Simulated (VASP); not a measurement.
# C₂H₂S: relaxation under a pulling force, by pulling force on each of the two atoms

C₂H₂S, molecule in box, 5 atoms in the cell. PBE; PAW potentials C, S, H (PBE set).

| Pulling force on each of the two atoms (eV/A) | Distance of the two atoms at the start (A) | Distance after relaxation (A) | Time (s) |
|---|---|---|---|
| 0 | 2.881 | 2.893 | 426 |
| 0.3 | 2.881 | 2.906 | 404 |
| 0.6 | 2.881 | 2.921 | 534 |
| 1 | 2.881 | 2.942 | 677 |
| 1.5 | 2.881 | 2.969 | 732 |
| 2 | 2.881 | 3.002 | 836 |
| 3 | 2.881 | 3.081 | 800 |

## Input of the first row

INCAR:
```
  PREC = Accurate
  ENCUT = 520
  EDIFF = 1E-6
  ISMEAR = 0
  SIGMA = 0.01
  LREAL = F
  LASPH = T
  ALGO = Normal
  NELM = 100
  ISIF = 2
  LWAVE = F
  LCHARG = F
  IBRION = 2
  NSW = 60
  EDIFFG = -0.02
  ISYM = 0
```

KPOINTS:
```
k-points
0
Gamma
  1 1 1
```

POSCAR:
```
H2C2S
1.0
   14.0000000000      0.0000000000      0.0000000000
    0.0000000000     11.0000000000      0.0000000000
    0.0000000000      0.0000000000     10.0000000000
C S H
2 1 2
Direct
    0.4309035700      0.4394681800      0.5059700000
    0.5164392900      0.4502227300      0.5083900000
    0.6363107100      0.4525954500      0.5141200000
    0.3551892900      0.4311590900      0.5036000000
    0.6466678600      0.5726590900      0.4926800000
```

Commands:
```
cat potpaw_PBE.64/C/POTCAR potpaw_PBE.64/S/POTCAR potpaw_PBE.64/H/POTCAR > POTCAR
mpirun -np 1 vasp_gam > vasp.out
```

Changes of the last row against the first:
```
+ EFOR = -2.99503 -0.15039 -0.08488 0.00000 0.00000 0.00000 2.99503 0.15039 0.08488 0.00000 0.00000 0.00000 0.00000 0.00000 0.00000
```

VASP 6.6.1 took 426 s on 1 core (AMD EPYC 9R45 (Zen 5)), a shared host.
